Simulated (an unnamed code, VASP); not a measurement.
**Cross-check of GePt between VASP and the unnamed code**

Aim: how closely do two programs agree when they are given the same cell, functional and k mesh? The cell is generated by rule, not measured, and may not be a known phase. The cell is taken from a series of runs on this material, whose earlier steps may have relaxed, scaled, displaced or heated it; both programs get it as it stands.

Main program and level: unnamed code; plane waves, with VASP 6.6.1 beside it; PBE.

The structure was built from a prototype and need not be the compound's stable phase.

## 1. Starting point

The structure is orthorhombic, space group Pca2_1 (No. 29). Conventional cell: a = 6.804 Å, b = 3.928 Å, c = 6.681 Å, α = 90.00°, β = 90.00°, γ = 90.00°. Pt has 4 Ge at 2.42 to 2.47 Å nearest. Nearest to Ge lie 4 Pt at 2.42 to 2.47 Å. Farther neighbours are not listed.

## 2. VASP: single point, PBE, pair 1

With cell and atoms fixed, the geometry can't cause a difference; cores, projectors, grids and the points listed under the comparison can.

Lines of VASP's logs that name or quote its potential files are left out.

INCAR

```
SYSTEM = GePt
PREC = Accurate
ENCUT = 500
EDIFF = 1E-06
NELM = 120
ISMEAR = 1
SIGMA = 0.2
LREAL = .FALSE.
ALGO = Normal
GGA = PE
NBANDS = 59
LASPH = .TRUE.
LORBIT = 11
LWAVE = .FALSE.
LCHARG = .FALSE.
ISIF = 2
GGA_COMPAT = .FALSE.
KPAR = 2
```

POSCAR

```
GePt
1.0
   -3.9283139825     -0.0000028143      0.0000000000
    0.0000000000      0.0000000000     -6.6808018020
    0.0000048745     -6.8040394059      0.0000000000
Pt Ge
4 4
Direct
    0.5306306071      0.9962054148      0.1666666667
    0.9693693929      0.9962054148      0.6666666667
    0.9693693929      0.4962054148      0.3333333333
    0.5306306071      0.4962054148      0.8333333333
    0.4643613009      0.6287945852      0.1666666667
    0.0356386991      0.6287945852      0.6666666667
    0.0356386991      0.1287945852      0.3333333333
    0.4643613009      0.1287945852      0.8333333333
```

KPOINTS

```
Automatic mesh
0
Gamma
10 6 6
0 0 0
```

PAW data sets: Pt and Ge_d (PBE family, release 64).

Command:

```bash
mpirun -np 2 vasp_std
```

Numbers of over 12 decimals in the logs are rounded to 6 here.

The log of the run:

```text
[banner, memory and clock lines left out]
running    2 mpi-ranks, on    1 nodes
 distrk:  each k-point on    1 cores,    2 groups
 distr:  one band on    1 cores,    1 groups

 POSCAR found type information on POSCAR PtGe
 POSCAR found :  2 types and       8 ions
 LDA part: xc-table for (Slater+PW92), standard interpolation
 POSCAR, INCAR and KPOINTS ok, starting setup
 FFT: planning ... GRIDC
 FFT: planning ... GRID_SOFT
 FFT: planning ... GRID
 WAVECAR not read
 entering main loop
       N       E                     dE             d eps       ncg     rms          rms(c)
DAV:   1     0.119813404867E+04    0.11981E+04   -0.41479E+04 15261   0.363E+03
DAV:   2     0.181970639771E+03   -0.10162E+04   -0.96997E+03 11336   0.106E+03
DAV:   3    -0.276187253325E+02   -0.20959E+03   -0.19402E+03 12428   0.230E+02
DAV:   4    -0.447659317402E+02   -0.17147E+02   -0.16758E+02 12923   0.777E+01
DAV:   5    -0.453090428283E+02   -0.54311E+00   -0.54115E+00 12407   0.139E+01    0.141E+01
DAV:   6    -0.442441326403E+02    0.10649E+01   -0.62397E+00 13534   0.113E+01    0.589E+00
DAV:   7    -0.440723957300E+02    0.17174E+00   -0.70646E-01 13386   0.545E+00    0.363E+00
DAV:   8    -0.440261896016E+02    0.46206E-01   -0.10803E-01 14289   0.192E+00    0.466E-01
DAV:   9    -0.440238639574E+02    0.23256E-02   -0.16930E-02 14887   0.117E+00    0.213E-01
DAV:  10    -0.440240134929E+02   -0.14954E-03   -0.16082E-03 14209   0.320E-01    0.574E-02
DAV:  11    -0.440240351685E+02   -0.21676E-04   -0.17564E-04 13575   0.757E-02    0.170E-02
DAV:  12    -0.440240474478E+02   -0.12279E-04   -0.20277E-05 13418   0.334E-02    0.721E-03
DAV:  13    -0.440240470215E+02    0.42632E-06   -0.12180E-06  7704   0.669E-03
   1 F= -.44024047E+02 E0= -.44025873E+02  d E =0.547886E-02
```

Hardware: 2 MPI ranks of Intel Xeon 6975P-C (Granite Rapids), shared host.

OUTCAR, selected parts (step 2):

```text
ion  position               nearest neighbor table
   1  0.531  0.996  0.167-   7 2.42   8 2.45   7 2.45   5 2.47
   2  0.969  0.996  0.667-   8 2.42   7 2.45   8 2.45   6 2.47
   3  0.969  0.496  0.333-   5 2.42   6 2.45   5 2.45   7 2.47
   4  0.531  0.496  0.833-   6 2.42   5 2.45   6 2.45   8 2.47
   5  0.464  0.629  0.167-   3 2.42   4 2.45   3 2.45   1 2.47
   6  0.036  0.629  0.667-   4 2.42   3 2.45   4 2.45   2 2.47
   7  0.036  0.129  0.333-   1 2.42   2 2.45   1 2.45   3 2.47
   8  0.464  0.129  0.833-   2 2.42   1 2.45   2 2.45   4 2.47

  LATTYP: Found a simple orthorhombic cell.
 ALAT       =     3.9283139825
 B/A-ratio  =     1.7006791799
 C/A-ratio  =     1.7320508076

 Subroutine GETGRP returns: Found  4 space group operations
 (whereof  1 operations were pure point group operations)

The static configuration has the point symmetry C_1 .
 The point group associated with its full space group is C_2v.

 Found     96 irreducible k-points:

   k-points           NKPTS =     96   k-points in BZ     NKDIM =     96   number of bands    NBANDS=     59

   dimension x,y,z NGX =    30 NGY =   50 NGZ =   50
   dimension x,y,z NGXF=    60 NGYF=  100 NGZF=  100

   ENCUT  =  500.0 eV  36.75 Ry    6.06 a.u.   7.16 12.18 12.41*2*pi/ulx,y,z

   NELECT =      96.0000    total number of electrons

 k-points in reciprocal lattice and weights: Automatic mesh
   0.00000000  0.00000000  0.00000000       0.003
   0.10000000  0.00000000 -0.00000000       0.006
   0.20000000  0.00000000 -0.00000000       0.006
   0.30000000  0.00000000 -0.00000000       0.006
   0.40000000  0.00000000 -0.00000000       0.006
   0.50000000  0.00000000 -0.00000000       0.003
   0.00000000  0.16666667  0.00000000       0.006
   0.10000000  0.16666667 -0.00000000       0.011
   0.20000000  0.16666667 -0.00000000       0.011
[...]
0.40000000  0.50000000  0.50000000       0.006
   0.50000000  0.50000000  0.50000000       0.003

 average (electrostatic) potential at core
       1 -68.6772       2 -68.6772       3 -68.6772       4 -68.6772       5 -73.8687
       6 -73.8687       7 -73.8687       8 -73.8687

 E-fermi :   5.4799

 k-point     1 :       0.0000    0.0000    0.0000
  band No.  band energies     occupation
    ...
     44       2.9858      2.00000
     45       3.0242      2.00000
     46       3.7193      2.00000
     47       3.7858      2.00000
     48       4.5437      2.00000
     49       5.9404     -0.00534
     50       7.1313     -0.00000
     51       8.6165     -0.00000
     52       8.7151     -0.00000
     53       8.8092     -0.00000
    ...

 k-point     2 :       0.1000    0.0000   -0.0000
  band No.  band energies     occupation
    ...
     44       2.9319      2.00000
     45       3.0627      2.00000
     46       3.6778      2.00000
     47       4.0007      2.00000
     48       4.6238      2.00000
     49       5.7097     -0.06898
     50       6.9949     -0.00000
     51       8.0489     -0.00000
     52       8.1664     -0.00000
     53       8.5182     -0.00000
    ...

 k-point     3 :       0.2000    0.0000   -0.0000
  band No.  band energies     occupation
    ...
     45       3.2314      2.00000
     46       3.6832      2.00000
     47       4.4459      2.00000
     48       4.6998      2.00000
     49       5.5275      0.60950
     50       6.5517     -0.00000
     51       6.9120     -0.00000
     52       7.3383     -0.00000
     53       7.7107     -0.00000
     54       8.7079     -0.00000
    ...

  Total        0.0666642     -1.2824843     -1.3273219      0.0000010      0.0000000      0.0000000
  in kB        0.5981382    -11.5069719    -11.9092728      0.0000087      0.0000000      0.0000000
  external PRESSURE =      -7.6060355 kB  Pullay stress =       0.0000000 kB

  energy-cutoff  :      500.00
  volume of cell :      178.57
      direct lattice vectors                 reciprocal lattice vectors
    -3.928313983 -0.000002814  0.000000000    -0.254562136 -0.000000182  0.000000000
     0.000000000  0.000000000 -6.680801802     0.000000000  0.000000000 -0.149682632
     0.000004874 -6.804039406  0.000000000     0.000000105 -0.146971518  0.000000000

 POSITION                                       TOTAL-FORCE (eV/Angst)
 -----------------------------------------------------------------------------------
     -2.08448     -1.13401     -6.65545        -0.010223      0.069784      0.083968
     -3.80798     -4.53603     -6.65545         0.010223      0.069784      0.083968
     -3.80799     -2.26802     -3.31505         0.010223     -0.069784      0.083968
     -2.08448     -5.67003     -3.31505        -0.010223     -0.069784      0.083968
     -1.82416     -1.13401     -4.20085        -0.020621      0.084246     -0.083968
     -0.14000     -4.53603     -4.20085         0.020620      0.084246     -0.083968
     -0.14000     -2.26801     -0.86045         0.020621     -0.084246     -0.083968
     -1.82415     -5.67003     -0.86045        -0.020620     -0.084246     -0.083968
 -----------------------------------------------------------------------------------
    total drift:                               -0.000000      0.000027      0.003603

  FREE ENERGIE OF THE ION-ELECTRON SYSTEM (eV)
  ---------------------------------------------------
  free  energy   TOTEN  =       -44.0240470215 eV

  energy  without entropy=      -44.0295258840  energy(sigma->0) =      -44.02587331

 total charge
# of ion       s       p       d       tot
------------------------------------------
    1        0.783   0.405   8.188   9.377
    2        0.783   0.405   8.188   9.377
    3        0.783   0.405   8.188   9.377
    4        0.783   0.405   8.188   9.377
    5        1.167   1.090  10.091  12.348
    6        1.167   1.090  10.091  12.348
    7        1.167   1.090  10.091  12.348
    8        1.167   1.090  10.091  12.348
--------------------------------------------------
tot          7.800   5.983  73.116  86.899

[... 3 further parts left out ...]
```

The run ends at a pressure of -0.76 GPa, with forces up to 0.12 eV/Å.

## 3. The unnamed code: single point, PBE, pair 1

The unnamed code runs on its default PAW (the set named soft_2) files.

The same cell, functional, mesh and smearing now go to the unnamed code, which takes its cutoff from its data sets.

input.yaml

```yaml
crystal:
  lattice:
    - [-3.9283139825, -2.8143e-06, 0.0]
    - [0.0, 0.0, -6.680801802]
    - [4.8745e-06, -6.8040394059, 0.0]
  atoms:
    - { symbol: Pt, position: [0.5306306071, 0.9962054148, 0.1666666667] }
    - { symbol: Pt, position: [-0.0306306071, 0.9962054148, 0.6666666667] }
    - { symbol: Pt, position: [-0.0306306071, 0.4962054148, 0.3333333333] }
    - { symbol: Pt, position: [0.5306306071, 0.4962054148, 0.8333333333] }
    - { symbol: Ge, position: [0.4643613009, 0.6287945852, 0.1666666667] }
    - { symbol: Ge, position: [0.0356386991, 0.6287945852, 0.6666666667] }
    - { symbol: Ge, position: [0.0356386991, 0.1287945852, 0.3333333333] }
    - { symbol: Ge, position: [0.4643613009, 0.1287945852, 0.8333333333] }
kpoints:
  mp_grid: { grid: [10, 6, 6] }
hamiltonian:
  xc: pbe
scf:
  occupations: { method: methfessel_paxton, width: 0.2 }
output:
  forces: true
  stress: true
  eigenvalues: true
```

Command:

```bash
dft run input.yaml --threads 4 --pin off --max-ram 7168MiB --backend cpu --events-out ev --progress --plain --runs-dir out
```

The log of the run:

```text
Engine: dft, aarch64-unknown-linux-gnu
Pseudopotentials: kind: paw
Pseudopotential: Pt, paw, valence charge 18, recommended cutoff 420 eV (normal), Pt.paw
Pseudopotential: Ge, paw, valence charge 14, recommended cutoff 420 eV (normal), Ge.paw
Functional definition: PBE
  parameter kappa = 0.804
  parameter beta = 0.066725
  exchange = pbe_x(kappa = kappa, mu = beta*pi^2/3)
  correlation = pbe_c(beta = beta)
Crystal: 8 atoms, lattice volume = 178.567 Å³
Basis set: ecut = 420 eV, 3505 PW (Γ), exchange–correlation on 54×90×96 points (8 copies of the dense FFT grid, shifted against one another)
Bands: 77, of which v1, the nominal top of the filled ones, is band 64 counted from 1 (63 counted from 0)
Symmetry: 4 space group operations
Space group: Pca21 (ITA 29), of the structure as read, at distance tolerance 5.6e-5 Å
k-points: 96 of 360 (time reversal used)
Non-local potential: Pt, projectors of the file, l = 0: 3, l = 1: 2, l = 2: 2, l = 3: 1
Non-local potential: Ge, projectors of the file, l = 0: 2, l = 1: 2, l = 2: 3, l = 3: 1
PAW form: soft (Blöchl's): semilocal exchange-correlation on the pseudo side does not see the compensation charge
PAW one-centre angular grid: Pt, 590 points (default); XC on 64 Gauss nodes
PAW one-centre angular grid: Ge, 590 points (default); XC on 64 Gauss nodes
Initial density: superposition of atomic densities (neutral atoms: chi_scale 0, normalization atom), corrected by the library's trained network
Initial wavefunctions: pseudopotential atomic-orbital guess
Functional: x = pbe(κ = 0.804, μ = 0.219515), c = pbe(β = 0.066725)
SCF iter   1: F=—  HF=-67273.570939 eV  |F-HF|=—  |Δ(HF+E_count)|=         —  Δρ=2.50e-3  dr2=4.02e-3  ethr=1.77e-3  ⟨swp⟩=5.5  Hψ=25144  notcnv=0  defer=23
preconditioner: auto → LDOS  [metal: Δε(μ)=0.015 eV  Ē_g=16.370 eV  σ=0.200 eV  W_gap=0.06  n_scr=46 (ndim 8)  ℏωp=27.2 eV  f_vac=0.045  D(μ)=2.57/eV (n_scr^D=10)  β→1.0]
SCF iter   2: F=—  HF=-67273.575134 eV  |F-HF|=—  |Δ(HF+E_count)|=   4.19e-3  S|Δr|=    0.00e0  Δρ=5.77e-4  dr2=7.99e-4  ethr=3.14e-6  ⟨swp⟩=2.6  Hψ=15231  notcnv=0  defer=23
SCF iter   3: F=—  HF=-67273.575010 eV  |F-HF|=—  |Δ(HF+E_count)|=   1.24e-4  S|Δr|=    0.00e0  Δρ=3.02e-4  dr2=2.83e-4  ethr=6.24e-7  ⟨swp⟩=2.0  Hψ=12662  notcnv=0  defer=23
SCF iter   4: F=—  HF=-67273.574932 eV  |F-HF|=—  |Δ(HF+E_count)|=   7.78e-5  S|Δr|=    0.00e0  Δρ=8.62e-5  dr2=2.10e-5  ethr=2.21e-7  ⟨swp⟩=2.0  Hψ=9256  notcnv=0  defer=23
SCF iter   5: F=—  HF=-67273.574981 eV  |F-HF|=—  |Δ(HF+E_count)|=   4.93e-5  S|Δr|=    0.00e0  Δρ=1.98e-5  dr2=1.14e-6  ethr=1.64e-8  ⟨swp⟩=2.0  Hψ=9567  notcnv=0  defer=23
SCF iter   6: F=-67273.574981 eV  HF=-67273.574981 eV  |F-HF|=4.67e-9  |Δ(HF+E_count)|=   1.83e-7  S|Δr|=    0.00e0  Δρ=3.89e-6  dr2=3.00e-8  ethr=7.81e-11  ⟨swp⟩=8.4  Hψ=32948  notcnv=0
SCF 1 converged in 6 iterations: F = -67273.574981 eV  dr2 = 3.00e-8
  greatest PAW one-centre occupation: 1.000 electrons in one spin orbital (limit 2), on the Pt atom at site 3 (counted from 0), in its partial waves of l = 0
SCF converged after 6 iterations
Stability not checked: this state was not tested for a lower state beside it, because cold or Methfessel-Paxton smearing, or corrected tetrahedra, fill the levels in a way that the test cannot read (fill_not_monotonic; see scf.lower_state_search)
Free energy (F): -67273.574981 eV
Harris-Foulkes:  -67273.574981 eV  (|F-HF|=4.67e-9)
Internal energy: -67273.580501 eV  (E = F + TS)
E sigma→0 (E₀):  -67273.576361 eV
Entropy (-TS):   0.005520 eV (0.690 meV/atom)
Fermi energy:    11.398524 eV
--- Per-component energies (eV) ---
  E_band       = -1813.374213
  E_kinetic    = 2996.833942
  E_local      = -19044.855146  (includes V_loc(G=0)·N_el)
  E_nonlocal   = 2472.558356
  E_hartree    = 7818.230159
  E_xc         = -1347.023068
  E_vxc        = -1465.982876  (∫ρ·V_xc dr)
  E_paw        = -45896.405021  (= ΣΔE_a)
  E_vpaw       = -2408.389108  (= ΣTr[D̂ρ^β])
  E_aug_tail   = 0.002088  (compensation charges beyond the density's cutoff)
  E_ewald      = -14272.921812
  E_smearing   = 0.005520  (= −TS)
  E_closure    = 0.000000  (closes the sum)
  Σ components = -67273.574981   (vs F -67273.574981, Δ=0.00e0)
--- Forces (eV/Å), atoms counted from 1 ---
  atom   1  Pt    -0.01071400     0.06856952     0.08191516
  atom   2  Pt     0.01071390     0.06856953     0.08191516
  atom   3  Pt     0.01071400    -0.06856952     0.08191516
  atom   4  Pt    -0.01071390    -0.06856953     0.08191516
  atom   5  Ge    -0.02180482     0.08269543    -0.08185362
  atom   6  Ge     0.02180470     0.08269546    -0.08185362
  atom   7  Ge     0.02180482    -0.08269543    -0.08185362
  atom   8  Ge    -0.02180470    -0.08269546    -0.08185362
  max |Σ_I F_I| component: 2.46e-4 eV/Å
--- Stress (GPa, compression-positive) ---
        0.043259       0.000001       0.000000
        0.000001      -1.158727       0.000000
        0.000000       0.000000      -1.192765
  P = ⅓ Tr σ = -0.7694 GPa (-7.694 kbar)
--- Band table (eV; the first three rows and the last of 96) ---
  k-point 0: bands = [... 60 lower, 8.9394, 9.6389, 9.7034, 10.4598, 11.8587, 13.0491, 14.5379, 14.6363, ... 9 higher]
  k-point 1: bands = [... 60 lower, 8.9861, 9.6184, 10.2276, 10.7596, 12.0248, 13.3177, 14.0642, 14.4164, ... 9 higher]
  k-point 2: bands = [... 60 lower, 9.1637, 9.8416, 10.4557, 12.0319, 12.4252, 12.8849, 13.6783, 14.1815, ... 9 higher]
  k-point 95: bands = [... 60 lower, 9.0287, 9.0287, 9.0287, 9.0287, 12.7437, 12.7437, 12.7437, 12.7437, ... 9 higher]
```

It took 32 s on 4 threads of Arm Neoverse V1, shared host; peak memory 1.2 GiB.

The column dr2 measures how far the density is from self-consistency, as an energy; F and HF (Harris–Foulkes) agree once it is small.

The run ends at a pressure of -0.77 GPa, with forces up to 0.12 eV/Å.

## 4. Differences

Known differences besides the potentials themselves: the data sets hold 128 valence electrons in the unnamed code (on its default PAW (the set named soft_2) files) and 96 in VASP; the cutoff is 420 eV in the unnamed code and 500 eV in VASP. Total energies have different zeros and are not compared.

The two programs side by side:

```tsv
quantity	unnamed code	VASP	difference
pressure (GPa)	-0.77	-0.76	-0.01
```

Forces (eV/Å; atoms numbered as in POSCAR):

```tsv
atom	unnamed code x, y, z	VASP x, y, z
Pt1	-0.011, 0.069, 0.082	-0.010, 0.070, 0.084
Pt2	0.011, 0.069, 0.082	0.010, 0.070, 0.084
Pt3	0.011, -0.069, 0.082	0.010, -0.070, 0.084
Pt4	-0.011, -0.069, 0.082	-0.010, -0.070, 0.084
Ge5	-0.022, 0.083, -0.082	-0.021, 0.084, -0.084
Ge6	0.022, 0.083, -0.082	0.021, 0.084, -0.084
Ge7	0.022, -0.083, -0.082	0.021, -0.084, -0.084
Ge8	-0.022, -0.083, -0.082	-0.021, -0.084, -0.084
```

The forces differ by 1.5 meV/Å r.m.s., which is 2.3 % of the r.m.s. force of 0.067 eV/Å (both taken over all components).

## 5. VASP: single point, PBE, pair 2

A single point takes one fixed geometry, so differences don't come from the geometry; what else differs is listed under the comparison.

INCAR is that of step 2.

POSCAR

```
GePt
1.0
   -3.9283139825     -0.0000028143      0.0000000000
    0.0000000000      0.0000000000     -6.6808018020
    0.0000048745     -6.8040394059      0.0000000000
Pt Ge
4 4
Direct
    0.5481338111      0.9962054148      0.1666666667
    0.9518661889      0.9962054148      0.6666666667
    0.9518661889      0.4962054148      0.3333333333
    0.5481338111      0.4962054148      0.8333333333
    0.4439963300      0.6287945852      0.1666666667
    0.0560036700      0.6287945852      0.6666666667
    0.0560036700      0.1287945852      0.3333333333
    0.4439963300      0.1287945852      0.8333333333
```

KPOINTS is that of step 2.

Command:

```bash
mpirun -np 2 vasp_std
```

The log of the run:

```text
[... set-up lines as in an earlier step ...]
 entering main loop
       N       E                     dE             d eps       ncg     rms          rms(c)
DAV:   1     0.119384762979E+04    0.11938E+04   -0.41420E+04 15208   0.363E+03
DAV:   2     0.180923058467E+03   -0.10129E+04   -0.96761E+03 11360   0.105E+03
DAV:   3    -0.274928073334E+02   -0.20842E+03   -0.19309E+03 12331   0.229E+02
DAV:   4    -0.447722264000E+02   -0.17279E+02   -0.16853E+02 12948   0.773E+01
[...]
DAV:  11    -0.440011403836E+02   -0.18114E-04   -0.19533E-04 13368   0.824E-02    0.208E-02
DAV:  12    -0.440011557837E+02   -0.15400E-04   -0.22503E-05 12630   0.268E-02    0.726E-03
DAV:  13    -0.440011552647E+02    0.51905E-06   -0.13148E-06  8023   0.686E-03
   1 F= -.44001155E+02 E0= -.44003956E+02  d E =0.840240E-02
```

Hardware: 2 MPI ranks of Intel Xeon 6975P-C (Granite Rapids), shared host.

OUTCAR, selected parts (step 5):

```text
  Total       -0.2302699     -2.6296535     -3.1919297      0.0000017      0.0000000      0.0000000
  in kB       -2.0660749    -23.5943222    -28.6392931      0.0000154      0.0000000      0.0000000
  external PRESSURE =     -18.0998967 kB  Pullay stress =       0.0000000 kB

 POSITION                                       TOTAL-FORCE (eV/Angst)
 -----------------------------------------------------------------------------------
     -2.15324     -1.13401     -6.65545         0.053966      0.173549      0.172842
     -3.73923     -4.53603     -6.65545        -0.053966      0.173549      0.172842
     -3.73923     -2.26802     -3.31505        -0.053966     -0.173549      0.172842
     -2.15324     -5.67003     -3.31505         0.053966     -0.173549      0.172842
     -1.74416     -1.13401     -4.20085        -0.108188      0.202413     -0.172842
     -0.22000     -4.53603     -4.20085         0.108188      0.202413     -0.172842
     -0.22000     -2.26801     -0.86045         0.108188     -0.202413     -0.172842
     -1.74415     -5.67003     -0.86045        -0.108188     -0.202413     -0.172842
 -----------------------------------------------------------------------------------
    total drift:                               -0.000000      0.000026      0.005146

  FREE ENERGIE OF THE ION-ELECTRON SYSTEM (eV)
  ---------------------------------------------------
  free  energy   TOTEN  =       -44.0011552647 eV

  energy  without entropy=      -44.0095576693  energy(sigma->0) =      -44.00395607

[... 2 parts as in an earlier step ...]

[... 1 further part left out ...]
[key lines of the parts left out:]
E-fermi :   5.4953
```

The run ends at a pressure of -1.81 GPa, with forces up to 0.29 eV/Å.

(Continued in part 2 of 2.)

[Lines on the potential files, build, host, timing and source positions are cut from VASP's logs without a mark.]

[Logs are printed without paths, hosts, clocks, repeated set-up lines and the standing remarks that a program may print on its own settings, such as how far it seeks lower states.]

[Hosts, paths, dates, database ids (printed as entryN), source tags and the programs' standing remarks are cut or masked in the printed files.]

[VASP runs that did not converge can be left out without a line of their own.]
